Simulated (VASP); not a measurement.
Consider the following.

```xyz
5
Lattice="3.9529 0.0000 0.0000 0.0000 3.9529 0.0000 0.0000 0.0000 3.9529" Properties=species:S:1:pos:R:3 pbc="T T T"
Sr     0.0000     0.0000     0.0000
Re     1.9764     1.9764     1.9764
O      1.9764     1.9764     0.0000
O      0.0000     1.9764     1.9764
O      1.9764     0.0000     1.9764
```

All values below come from PBEsol GGA, VASP's PBE PAW potentials (set 64) (plane waves; VASP). Run with 520 eV cut-off, 9×9×9 Γ-centred mesh, tetrahedra with Blöchl corrections, potentials Sr_sv Re O.

The cores are frozen, which limits the accuracy of field gradients.

Task: Give the principal components of the electric field gradient (V/Å²) and the asymmetry η at each nucleus.

Result: 
| atom | Vxx | Vyy | Vzz | η |
|---|---|---|---|---|
| Sr1 | 0.0 | 0.0 | 0.0 | - |
| Re2 | 0.0 | 0.0 | 0.0 | - |
| O3 | -29.2 | -29.2 | 58.4 | 0.00 |
| O4 | -29.2 | -29.2 | 58.4 | 0.00 |
| O5 | -29.2 | -29.2 | 58.4 | 0.00 |

The structure comes from a computed database's SrReO3 entry (Pm-3m); how it stands against other phases isn't given here. It was relaxed first.
